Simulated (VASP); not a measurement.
Given:

```
CsI
1.0
    4.57000     0.00000     0.00000
    0.00000     4.57000     0.00000
    0.00000     0.00000     4.57000
Cs I
1 1
Direct
  0.02626   0.01094   0.00000
  0.50000   0.50000   0.50000
```

All values below come from PBE GGA, VASP's PBE PAW potentials (set 64) (plane waves; VASP). Settings: 400 eV cut-off, 5×5×5 Γ-centred mesh, Gaussian smearing of 0.050 eV, potentials Cs_sv I.

Energy and stress use the plane-wave basis of the starting cell.

**Question.** The ions, cell shape and volume are relaxed. Give the cell that the relaxation ends in.

**Answer.** 
```
CsI
1.0
    4.66853    -0.00010     0.00000
   -0.00009     4.66900     0.00000
    0.00000     0.00000     4.66892
Cs I
1 1
Cartesian
  0.06053   0.02531   0.00000
  2.39628   2.36022   2.33446
```
Space group Pm-3m (221), at a tolerance of 0.03 Å.

**Question.** How do energy and volume change from the first to the last step?

**Answer.** The energy (σ→0) changes by -10.3 meV/atom and the volume by +6.6 %, in 16 ionic steps.

The compound is CsI in the CsCl type structure. In the starting cell atoms are displaced from their ideal sites. This run relaxes it. Symmetry was kept, so distortions that lower it aren't found.
